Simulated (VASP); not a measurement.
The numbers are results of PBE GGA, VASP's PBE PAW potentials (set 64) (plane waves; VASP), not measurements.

Input for VASP

File KPOINTS:
```
Automatic mesh
0
Gamma
4 4 4
0 0 0
```

INCAR:
```
! general
SYSTEM = NaCl
PREC   = Normal
ENCUT  = 500   ! plane-wave cut-off (eV)
LREAL  = .FALSE.   ! projection in real space or not
LASPH  = .TRUE.   ! aspherical one-centre terms

! electronic loop
EDIFF  = 1E-8   ! SCF stop (eV)
NELM   = 100
ALGO   = Normal   ! blocked Davidson

! smearing
ISMEAR = 0
SIGMA  = 0.01   ! width (eV)

! functional
GGA    = PE   ! PBE

! output
LWAVE  = .TRUE.
LCHARG = .FALSE.
```

POSCAR:
```
NaCl
4.0405640
  0.0000000000   0.7071067306   0.7071067306
  0.7071067306   0.0000000000   0.7071067306
  0.7071067306   0.7071067306   0.0000000000
Na Cl
1 1
Cart
  0.0000000000   0.0000000000   0.0000000000
  0.7071067306   0.7071067306   0.7071067306
```

POTCAR, in this order: Na_sv_GW Cl_GW (PBE.64 set). Program: vasp_std.

Problem. What will the output report for the number of irreducible k-points (NKPTS), largest plane-wave count, number of space-group operations, FFT grid (NGX, NGY, NGZ)?

Solution. 
| Item | Value |
|---|---|
| number of irreducible k-points (NKPTS) | 8 |
| largest plane-wave count | 1243 |
| number of space-group operations | 48 |
| FFT grid (NGX, NGY, NGZ) | 24 × 24 × 24 |

The compound is NaCl in the rock salt structure. This cell is one point of a volume scan, at 1.04 of the reference volume.
